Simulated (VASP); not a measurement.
VASP ran on this input.

**POSCAR**
```
PtS2
1
    1.7700000000    -3.0657300000     0.0000000000
    1.7700000000     3.0657300000     0.0000000000
    0.0000000000     0.0000000000     5.0400000000
Pt S
1 2
Direct
  0.0000000000   0.0000000000   0.0000000000
  0.3333330000   0.6666670000   0.2300000000
  0.6666670000   0.3333330000   0.7700000000
```

### INCAR
```
SYSTEM = PtS2
PREC = Accurate
ENCUT = 400
EDIFF = 1E-6
NELM = 100
ALGO = Normal
LREAL = .FALSE.
LASPH = .TRUE.
ISMEAR = 1
SIGMA = 0.5
GGA = PE
LMAXMIX = 6
LWAVE = .FALSE.
LCHARG = .FALSE.
ISIF = 2
```

### KPOINTS
```
Automatic mesh
0
Gamma
6 6 4
0 0 0
```

POTCAR, in this order: Pt S (PBE.64 set). Program: vasp_std.

### Question
One choice in this input is risky. Which, and does it do harm here?

### Answer
The risk: Methfessel-Paxton smearing was used on a material with a gap. Here it does slight harm. With PBE, the free energy is -15.284 eV, against -15.296 eV with the safe setting (ISMEAR = 0, SIGMA = 0.05), and the pressure is 10.09 against 10.13 GPa. The energy extrapolated to zero smearing (E0) hardly changes. The occupations are wrong, though: the wide smearing partly fills states above the gap and gives some of them negative occupations.
**OSZICAR**
```
       N       E                     dE             d eps       ncg     rms          rms(c)
DAV:   1     0.977746320165E+02    0.97775E+02   -0.92249E+03   752   0.106E+03
DAV:   2    -0.128126143555E+02   -0.11059E+03   -0.10769E+03   951   0.226E+02
DAV:   3    -0.166388758278E+02   -0.38263E+01   -0.38153E+01   909   0.464E+01
DAV:   4    -0.166788877119E+02   -0.40012E-01   -0.40008E-01   923   0.511E+00
DAV:   5    -0.166797150801E+02   -0.82737E-03   -0.82735E-03   944   0.692E-01    0.202E+01
DAV:   6    -0.155012627402E+02    0.11785E+01   -0.79387E+00   748   0.288E+01    0.129E+01
DAV:   7    -0.153091548913E+02    0.19211E+00   -0.13161E+00   748   0.124E+01    0.630E+00
DAV:   8    -0.152885464476E+02    0.20608E-01   -0.70819E-02   874   0.205E+00    0.123E+00
DAV:   9    -0.152838029191E+02    0.47435E-02   -0.15143E-02   860   0.137E+00    0.205E-01
DAV:  10    -0.152840596671E+02   -0.25675E-03   -0.16046E-03   916   0.300E-01    0.102E-01
DAV:  11    -0.152841135367E+02   -0.53870E-04   -0.66974E-05   917   0.645E-02    0.341E-02
DAV:  12    -0.152841166066E+02   -0.30699E-05   -0.15065E-05   874   0.385E-02    0.945E-03
DAV:  13    -0.152841178778E+02   -0.12712E-05   -0.12626E-06   710   0.993E-03    0.350E-03
DAV:  14    -0.152841181511E+02   -0.27324E-06   -0.33434E-07   549   0.428E-03
   1 F= -.15284118E+02 E0= -.15296244E+02  d E =0.363768E-01
```

The compound is PtS2 in the 1T layered structure. The cell was not relaxed at this level.
